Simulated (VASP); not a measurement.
VASP runs on NiAl (CsCl type) share one base input (PBE GGA, plane waves, VASP's PBE PAW potentials (set 64)) and change the settings named in each case.

### INCAR
```
# general
SYSTEM =NiAl
PREC   =Accurate
ENCUT  =400
LREAL  =F
LASPH  =T

# electronic loop
EDIFF  =1E-6
NELM   =100
ALGO   =Normal
LMAXMIX=4

# smearing
ISMEAR =1
SIGMA  =0.1

# functional
GGA    =PE

# ions
ISIF   =2

# output
LWAVE  =F
LCHARG =F
```

POSCAR:
```
NiAl
1
    2.9478000000     0.0000000000     0.0000000000
    0.0000000000     2.9478000000     0.0000000000
    0.0000000000     0.0000000000     2.9478000000
Al Ni
1 1
Direct
  0.5000000000   0.5000000000   0.5000000000
  0.0000000000   0.0000000000   0.0000000000
```

### KPOINTS
```
Automatic mesh
0
Gamma
11 11 11
0 0 0
```

POTCAR, in this order: Al Ni (PBE.64 set). Program: vasp_std.

| change | electronic steps |
|---|---|
| base run | 13 |
| AMIX = 0.6, BMIX = 0.0001, IMIX = 4 | 14 |
| AMIX = 1.0, BMIX = 3.0, IMIX = 4 | 13 |
| AMIX = 0.6, BMIX = 1.0, IMIX = 1 (crashed) | 69 |
| AMIX = 0.1, BMIX = 0.0001, IMIX = 4 | 13 |
| AMIX = 0.2, BMIX = 1.0, IMIX = 1 | 30 |

Left out are runs that ran out of time, are held back, or changed the cell or the kind of run, fixed moments of cells without a moment, rows past the twelfth, gaps on odd meshes, pressures of charged cells and columns that move by less than the noise.

The compound is NiAl in the CsCl type structure. The cell was not relaxed at this level. The run is not spin-polarised, so no magnetic state was tried. The electron count is odd and the run is not spin-polarised, which forces a metal.
